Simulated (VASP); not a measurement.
# MgGeBi2 (CuAu-ordered zincblende type (invented)) (P-4m2) in VASP: notebook

Runs on MgGeBi2 (CuAu-ordered zincblende type (invented)). Level: LDA. Tasks: single point.

Program: VASP 6.6.1. These are calculated values, not measurements. Logs are shortened: lines on timing, memory, paths and dates and some standing lists are left out, and cuts for length are marked.

## (1) The cell of the first run

It takes space group P-4m2 (No. 115, tetragonal). The conventional cell has a = 4.597 Å, b = 4.597 Å, c = 6.501 Å, α = 90.00°, β = 90.00°, γ = 90.00°. Mg (site symmetry -4m2) has 4 Bi at 2.82 Å within 3.7 Å. Ge (site symmetry -4m2) has 4 Bi at 2.82 Å within 3.7 Å. Bi (site symmetry 2mm) has 2 Mg at 2.82 Å and 2 Ge at 2.82 Å within 3.7 Å.

## (2) Single point, LDA

File INCAR:

```
SYSTEM = MgGeBi2
ALGO     = Fast           ! electronic algorithm
EDIFF    = 1E-6           ! SCF threshold, eV
ENCUT    = 520            ! plane-wave cutoff, eV
ISIF     = 2              ! what is computed and relaxed
ISMEAR   = 0              ! smearing method
LASPH    = .TRUE.         ! aspherical terms in the spheres
LCHARG   = .FALSE.        ! write CHGCAR
LREAL    = .FALSE.        ! projectors in reciprocal space
LWAVE    = .FALSE.        ! write WAVECAR
NBANDS   = 31             ! bands
NELM     = 60             ! most SCF steps
PREC     = Accurate       ! precision mode
SIGMA    = 0.1            ! smearing width, eV
```

File KPOINTS:

```
k-points
0
G
  4 4 4
  0 0 0
```

File POSCAR:

```
MgGeBi2
1.0
    4.5968800000      0.0000000000      0.0000000000
    0.0000000000      4.5968800000      0.0000000000
    0.0000000000      0.0000000000      6.5009600000
Mg Ge Bi
1 1 2
Direct
    0.0000000000      0.0000000000      0.0000000000
    0.5000000000      0.5000000000      0.5000000000
    0.0000000000      0.5000000000      0.2500000000
    0.5000000000      0.0000000000      0.7500000000
```

Potentials or basis: VASP PAW LDA potentials, release 64 (Mg, Ge_d, Bi_d).

Started as:

```bash
> cat potpaw_LDA.64/Mg/POTCAR potpaw_LDA.64/Ge_d/POTCAR potpaw_LDA.64/Bi_d/POTCAR > POTCAR
> mpirun -np 1 vasp_std > vasp.out
```

OUTCAR:

```text
SYSTEM = MgGeBi2
   EDIFF = 1E-6
   ENCUT = 520
   ISIF = 2
   ISMEAR = 0
   LASPH = .TRUE.
   LREAL = .FALSE.
   NELM = 60
   PREC = Accurate

 ion  position               nearest neighbor table
   1  0.000  0.000  0.000-   3 2.82   4 2.82   3 2.82   4 2.82
   2  0.500  0.500  0.500-   3 2.82   4 2.82   4 2.82   3 2.82
   3  0.000  0.500  0.250-   1 2.82   2 2.82   1 2.82   2 2.82
   4  0.500  0.000  0.750-   1 2.82   2 2.82   2 2.82   1 2.82

  LATTYP: Found a simple tetragonal cell.
 ALAT       =     4.5968800000
 C/A-ratio  =     1.4142113782

  Lattice vectors:

 A1 = (   4.5968800000,   0.0000000000,   0.0000000000)
 A2 = (   0.0000000000,   4.5968800000,   0.0000000000)
 A3 = (   0.0000000000,   0.0000000000,   6.5009600000)

Analysis of symmetry for initial positions (statically):
=====================================================================
 Subroutine PRICEL returns:
 Original cell was already a primitive cell.

 Routine SETGRP: Setting up the symmetry group for a
 simple tetragonal supercell.

 Subroutine GETGRP returns: Found  8 space group operations
 (whereof  8 operations were pure point group operations)
 out of a pool of 16 trial point group operations.

The static configuration has the point symmetry D_2d.

Analysis of symmetry for dynamics (positions and initial velocities):
=====================================================================
 Subroutine PRICEL returns:
 Original cell was already a primitive cell.

 Routine SETGRP: Setting up the symmetry group for a
 simple tetragonal supercell.

 Subroutine GETGRP returns: Found  8 space group operations
 (whereof  8 operations were pure point group operations)
 out of a pool of 16 trial point group operations.

The dynamic configuration has the point symmetry D_2d.

 Subroutine INISYM returns: Found  8 space group operations
 (whereof  8 operations are pure point group operations),
 and found     1 'primitive' translations

----------------------------------------------------------------------------------------

                                     Primitive cell

  volume of cell :     137.3738

  direct lattice vectors                    reciprocal lattice vectors
     4.596880000  0.000000000  0.000000000     0.217538852  0.000000000  0.000000000
     0.000000000  4.596880000  0.000000000     0.000000000  0.217538852  0.000000000
     0.000000000  0.000000000  6.500960000     0.000000000  0.000000000  0.153823435

  length of vectors
     4.596880000  4.596880000  6.500960000     0.217538852  0.217538852  0.153823435

[... 80 lines left out ...]
   NSW    =      0    number of steps for IOM
   IBRION =     -1    ionic relax: 0-MD 1-quasi-New 2-CG
   NFREE  =      0    steps in history (QN), initial steepest desc. (CG)
   ISIF   =      2    stress and relaxation
   ISYM   =      2    0-nonsym 1-usesym 2-fastsym
   POTIM  = 0.5000    time-step for ionic-motion
   TEBEG  =    0.0;   TEEND  =   0.0 temperature during run
   PSTRESS=    0.0 pullay stress
   NELECT =      46.0000    total number of electrons
   NUPDOWN=      -1.0000    fix difference up-down
   EMIN   =  10.00;   EMAX   =-10.00  energy-range for DOS
   EFERMI =   0.00;   METHOD = LEGACY
   ISMEAR =     0;   SIGMA  =   0.10  broadening in eV -4-tet -1-fermi 0-gaus
   EFERMI_NEDOS =   21; number of points for ismear=-14 and -15
   IALGO  =     68    algorithm
   IMIX   =      4    mixing-type and parameters
     AMIX     =   0.40;   BMIX     =  1.00
     AMIX_MAG =   1.60;   BMIX_MAG =  1.00
  volume/ion in A,a.u.               =      34.34       231.76
  Fermi-wavevector in a.u.,A,eV,Ry     =   1.136823  2.148284 17.583713  1.292366
  Thomas-Fermi vector in A             =   2.273528
   LORBIT       =      0    0 simple, 1 ext, 2 COOP (PROOUT), +10 PAW based schemes
   GGA     = CA    functional components
   LHFCALC =     F    Hartree Fock is set to
   AEXX    =    0.0000 exact exchange contribution
   IVDW    =     0    specifies the selected vdW correction
   LEPSILON=     F    determine dielectric tensor
   LRPA    =     F    only Hartree local field effects (RPA)
 non-spin polarized calculation
 RMM-DIIS sequential band-by-band and
 Gauss-broadening in eV      SIGMA  =   0.10
  energy-cutoff  :      520.00
  volume of cell :      137.37
 maximum number of plane-waves:      3736
 NGX is ok and might be reduce to    36
   NGX = 17   NGY = 17   NGZ = 25

 number of electron      46.0000004 magnetization

 Free energy of the ion-electron system (eV)
  ---------------------------------------------------
  ext. energy  EPLUGINS =         0.00000000
  ---------------------------------------------------
  free energy    TOTEN  =       -15.53346746 eV

  energy without entropy =      -15.52223253  energy(sigma->0) =      -15.52785000

 E-fermi :   3.3309     XC(G=0):  -8.7836

 val. band max:        3.2195533467   @ k =   0.2500   0.0000   0.2500
 cond. band min:       3.3410718022   @ k =   0.2500   0.0000   0.2500
 fundamental gap:      0.1215184555
 Fermi energy:         3.3309100704

 k-point     1 :       0.0000    0.0000    0.0000
  band No.  band energies     occupation
      1     -21.4159      2.00000
      2     -21.4159      2.00000
      3     -21.4126      2.00000
      4     -21.4040      2.00000
      5     -21.3977      2.00000
      6     -18.9117      2.00000
[... 601 lines left out ...]
     30       8.8346      0.00000
     31       9.1878      0.00000

------------------------ aborting loop because EDIFF is reached ----------------------------------------

  FORCE on cell =-STRESS in cart. coord.  units (eV):
  Direction    XX          YY          ZZ          XY          YZ          ZX
  --------------------------------------------------------------------------------------
  -------------------------------------------------------------------------------------
  Total       -1.1319353     -1.1319353     -1.4041176      0.0000000      0.0000000     -0.0000000
  in kB      -13.2016546    -13.2016546    -16.3760913      0.0000000      0.0000000     -0.0000000
  external PRESSURE =     -14.2598002 kB  Pullay stress =       0.0000000 kB

 VOLUME and BASIS-vectors are now :
 -----------------------------------------------------------------------------
  energy-cutoff  :      520.00
  volume of cell :      137.37
      direct lattice vectors                 reciprocal lattice vectors
     4.596880000  0.000000000  0.000000000     0.217538852  0.000000000  0.000000000
     0.000000000  4.596880000  0.000000000     0.000000000  0.217538852  0.000000000
     0.000000000  0.000000000  6.500960000     0.000000000  0.000000000  0.153823435

 POSITION                                       TOTAL-FORCE (eV/Angst)
 -----------------------------------------------------------------------------------
      0.00000      0.00000      0.00000         0.000000      0.000000     -0.000000
      2.29844      2.29844      3.25048         0.000000      0.000000     -0.000000
      0.00000      2.29844      1.62524         0.000000      0.000000      0.363247
      2.29844      0.00000      4.87572        -0.000000      0.000000     -0.363247
 -----------------------------------------------------------------------------------
    total drift:                                0.000000      0.000000      0.000000

  FREE ENERGIE OF THE ION-ELECTRON SYSTEM (eV)
  ---------------------------------------------------
  free  energy   TOTEN  =       -15.5334674605 eV

  energy  without entropy=      -15.5222325339  energy(sigma->0) =      -15.52785000
```

OSZICAR:

```text
N       E                     dE             d eps       ncg     rms          rms(c)
DAV:   1     0.478856252758E+03    0.47886E+03   -0.23513E+04  1258   0.221E+03
DAV:   2     0.549149544144E+02   -0.42394E+03   -0.41153E+03  1130   0.637E+02
DAV:   3    -0.117939815236E+02   -0.66709E+02   -0.66064E+02  1341   0.199E+02
DAV:   4    -0.155985236815E+02   -0.38045E+01   -0.38013E+01  1258   0.534E+01
DAV:   5    -0.157252950979E+02   -0.12677E+00   -0.12677E+00  1591   0.962E+00    0.270E+00
RMM:   6    -0.155887313719E+02    0.13656E+00   -0.78988E-02  1411   0.198E+00    0.155E+00
RMM:   7    -0.155315546601E+02    0.57177E-01   -0.13639E-01  1527   0.223E+00    0.231E-01
RMM:   8    -0.155330361110E+02   -0.14815E-02   -0.20605E-02  1668   0.105E+00    0.923E-02
RMM:   9    -0.155333815908E+02   -0.34548E-03   -0.42549E-03  1874   0.460E-01    0.482E-02
RMM:  10    -0.155334122559E+02   -0.30665E-04   -0.86741E-04  1835   0.224E-01    0.134E-02
RMM:  11    -0.155334513224E+02   -0.39066E-04   -0.43894E-04  1884   0.118E-01    0.631E-03
RMM:  12    -0.155334587670E+02   -0.74447E-05   -0.10384E-04  1823   0.674E-02    0.421E-03
RMM:  13    -0.155334644319E+02   -0.56649E-05   -0.63935E-05  1524   0.403E-02    0.162E-03
RMM:  14    -0.155334658714E+02   -0.14395E-05   -0.18474E-05  1375   0.254E-02    0.154E-03
RMM:  15    -0.155334670754E+02   -0.12039E-05   -0.13416E-05  1307   0.195E-02    0.472E-04
RMM:  16    -0.155334674605E+02   -0.38514E-06   -0.47685E-06  1259   0.129E-02
   1 F= -.15533467E+02 E0= -.15527850E+02  d E =-.112349E-01
```

stdout:

```text
POSCAR found type information on POSCAR MgGeBi
 POSCAR found :  3 types and       4 ions
 scaLAPACK will be used
 LDA part: xc-table for (Slater(with rela. corr.)+CA(PZ))
 , standard interpolation
 POSCAR, INCAR and KPOINTS ok, starting setup
 FFT: planning ... GRIDC
 FFT: planning ... GRID_SOFT
 FFT: planning ... GRID
 WAVECAR not read
 entering main loop
```

Wall time 65 s (1 thread of Intel Xeon Platinum 8375C at 2.90GHz (Ice Lake), shared host); peak memory 0.24 GiB.

What came out:

- Free energy: -15.5335 eV
- Pressure: -1.4 GPa
- Largest force: 0.363 eV/Å
- Band gap on the k mesh: zero (band 23 reaches 3.61 eV, above the bottom of band 24 at 3.21 eV)

Forces in eV/Å, atoms in the order of the input:
```
Mg   0.000  0.000  0.000
Ge   0.000  0.000  0.000
Bi   0.000  0.000  0.363
Bi   0.000  0.000 -0.363
```

Stress tensor (GPa, compression positive):
```
-1.32  0.00  0.00
 0.00 -1.32  0.00
 0.00  0.00 -1.64
```

Caveat: spin-orbit coupling is left out, which moves the levels of the heavy elements.

## (3) Single point, LDA

This run uses another cell than the first one, of 33.08 Å³/atom, 0.963 times its volume.

File INCAR:

```
SYSTEM = MgGeBi2
ALGO = Fast ; EDIFF = 1E-7
ENCUT = 520 ; GGA = CA
ISIF = 2 ; ISMEAR = 0
LASPH = .True. ; LCHARG = .False.
LREAL = .False. ; LWAVE = .False.
NBANDS = 31 ; NELM = 100
PREC = Accurate ; SIGMA = 0.1
```

File KPOINTS:

```
k-points
0
Gamma
  10 10 8
  0 0 0
```

File POSCAR:

```
MgGeBi2
1.0
    4.4761979117      0.0000000000      0.0000000000
    0.0000000000      4.4761979117      0.0000000000
    0.0000000000      0.0000000000      6.6049620943
Mg Ge Bi
1 1 2
Direct
    0.0000000000      0.0000000000      0.0000000000
    0.5000000000      0.5000000000      0.5000000000
    0.0000000000      0.5000000000      0.2577825260
    0.5000000000      0.0000000000      0.7422174740
```

Potentials or basis: VASP PAW LDA potentials, release 64 (Mg, Ge_d, Bi_d).

Started as:

```bash
> cat potpaw_LDA.64/Mg/POTCAR potpaw_LDA.64/Ge_d/POTCAR potpaw_LDA.64/Bi_d/POTCAR > POTCAR
> mpirun -np 1 vasp_std > vasp.out
```

Run time: 7.8 min. Hardware: 1 thread of Intel Xeon Platinum 8375C at 2.90GHz (Ice Lake), shared host; peak memory 0.5 GiB.

The run converged. Its results:

```yaml
Free_energy: -15.6194 eV
Pressure: -0.1 GPa
Largest_force: 0.022 eV/Å
Band_gap_on_the_k_mesh: zero (band 23 reaches 4.04 eV, above the bottom of band 24 at 3.64 eV)
```

Forces on the atoms (eV/Å):
```
Mg   0.000  0.000  0.000
Ge   0.000  0.000  0.000
Bi   0.000  0.000 -0.022
Bi   0.000  0.000  0.022
```

Levels at points of the mesh, in eV from the Fermi level:
```tsv
k point	band 21	band 22	band 23	band 24	band 25	band 26
(0.00, 0.00, 0.00)	-1.28	-0.33	0.26	0.26	0.84	2.29
(0.50, 0.00, 0.00)	-2.91	-1.75	-0.09	0.57	3.29	3.50
(0.50, 0.50, 0.00)	-2.40	-2.40	-1.37	0.21	1.13	1.13
(0.00, 0.00, 0.50)	-2.13	-0.49	-0.49	0.65	0.67	3.00
(0.50, 0.00, 0.50)	-1.71	-0.83	-0.69	-0.05	1.75	3.06
(0.50, 0.50, 0.50)	-2.73	-2.73	-2.32	2.25	3.32	3.32
```

Caveat: spin-orbit coupling is left out, which moves the levels of the heavy elements.
